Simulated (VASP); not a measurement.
Computed with PBE GGA, VASP's PBE PAW potentials (set 64) (plane waves; VASP 6.6.1).

The input files of a VASP run:

**INCAR**
```
GGA = PE
ISIF = 2   ! forces and stress, cell fixed
LASPH = .TRUE.   ! aspherical one-centre terms
LMAXMIX = 4
ENCUT = 480
PREC = Accurate
ISMEAR = 0
EDIFF = 1E-7
LREAL = .FALSE.   ! projection in real space or not
NELM = 100
LCHARG = .FALSE.
ALGO = Normal   ! blocked Davidson
SYSTEM = CsBr
SIGMA = 0.05
LWAVE = .FALSE.
```

File POSCAR:
```
CsBr
1
    4.3864558785     0.0000000000     0.0000000000
    0.0000000000     4.3206590403     0.0000000000
    0.0000000000     0.0000000000     4.3206590403
Cs Br
1 1
Direct
  0.0000000000   0.0000000000   0.0000000000
  0.5000000000   0.5000000000   0.5000000000
```

KPOINTS:
```
Automatic mesh
0
Gamma
6 6 6
0 0 0
```

POTCAR, in this order: Cs_sv Br (PBE.64 set). Program: vasp_std.

The resulting files:

**OUTCAR**
```
 ion  position               nearest neighbor table
   1  0.000  0.000  0.000-
   2  0.500  0.500  0.500-
  LATTYP: Found a simple tetragonal cell.
 ALAT       =     4.3206590403
 C/A-ratio  =     1.0152284264
 Subroutine PRICEL returns:
 Original cell was already a primitive cell.
 Subroutine GETGRP returns: Found 16 space group operations
The static configuration has the point symmetry D_4h.
The dynamic configuration has the point symmetry D_4h.
 Subroutine INISYM returns: Found 16 space group operations
 Subroutine IBZKPT returns following result:
 Found     40 irreducible k-points:

 Following reciprocal coordinates:
            Coordinates               Weight
  0.000000  0.000000  0.000000      1.000000
  0.166667  0.000000  0.000000      2.000000
  0.333333  0.000000  0.000000      2.000000
  0.500000  0.000000  0.000000      1.000000
  0.000000  0.166667  0.000000      4.000000
  0.166667  0.166667  0.000000      8.000000
  0.333333  0.166667  0.000000      8.000000
  0.500000  0.166667  0.000000      4.000000
...
```

**OSZICAR**
```
       N       E                     dE             d eps       ncg     rms          rms(c)
DAV:   1     0.927785254099E+02    0.92779E+02   -0.63078E+03   960   0.105E+03
DAV:   2     0.896834911072E+00   -0.91882E+02   -0.85486E+02  1420   0.174E+02
DAV:   3    -0.622105933860E+01   -0.71179E+01   -0.70931E+01  1196   0.564E+01
DAV:   4    -0.629215848675E+01   -0.71099E-01   -0.71066E-01  1108   0.669E+00
DAV:   5    -0.629277137684E+01   -0.61289E-03   -0.61271E-03  1188   0.617E-01    0.180E+00
DAV:   6    -0.605489896074E+01    0.23787E+00   -0.36208E-01  1096   0.306E+00    0.110E+00
DAV:   7    -0.601580381289E+01    0.39095E-01   -0.18237E-01  1200   0.221E+00    0.588E-01
DAV:   8    -0.601861754875E+01   -0.28137E-02   -0.11971E-02  1092   0.783E-01    0.931E-02
DAV:   9    -0.601903787468E+01   -0.42033E-03   -0.21852E-03  1144   0.292E-01    0.780E-02
DAV:  10    -0.601909515536E+01   -0.57281E-04   -0.14464E-04  1128   0.999E-02    0.123E-02
DAV:  11    -0.601910121807E+01   -0.60627E-05   -0.32808E-05  1176   0.366E-02    0.457E-03
DAV:  12    -0.601910113051E+01    0.87555E-07   -0.65236E-06  1144   0.163E-02    0.112E-03
DAV:  13    -0.601910115208E+01   -0.21567E-07   -0.16016E-07   996   0.326E-03
   1 F= -.60191012E+01 E0= -.60191012E+01  d E =-.103456E-13
```

### OUTCAR
```
------------------------ aborting loop because EDIFF is reached ----------------------------------------
  FORCE on cell =-STRESS in cart. coord.  units (eV):
  Direction    XX          YY          ZZ          XY          YZ          ZX
  --------------------------------------------------------------------------------------
  Total        0.1232766      0.2958832      0.2958832     -0.0000000      0.0000000      0.0000000
  in kB        2.4120002      5.7891805      5.7891805     -0.0000000      0.0000000      0.0000000
  external PRESSURE =       4.6634537 kB  Pullay stress =       0.0000000 kB
  volume of cell :       81.89
      direct lattice vectors                 reciprocal lattice vectors
     4.386455878  0.000000000  0.000000000     0.227974480  0.000000000  0.000000000
     0.000000000  4.320659040  0.000000000     0.000000000  0.231446173  0.000000000
     0.000000000  0.000000000  4.320659040     0.000000000  0.000000000  0.231446173
 POSITION                                       TOTAL-FORCE (eV/Angst)
 -----------------------------------------------------------------------------------
      0.00000      0.00000      0.00000         0.000000      0.000000      0.000000
      2.19323      2.16033      2.16033         0.000000      0.000000      0.000000
 -----------------------------------------------------------------------------------
    total drift:                                0.000000      0.000000     -0.000000
  FREE ENERGIE OF THE ION-ELECTRON SYSTEM (eV)
  ---------------------------------------------------
  free  energy   TOTEN  =        -6.0191011521 eV

  energy  without entropy=       -6.0191011521  energy(sigma->0) =       -6.01910115
```
(Selected blocks of OUTCAR.)

The compound is CsBr in the CsCl type structure. This cell was strained or had an atom moved on purpose.
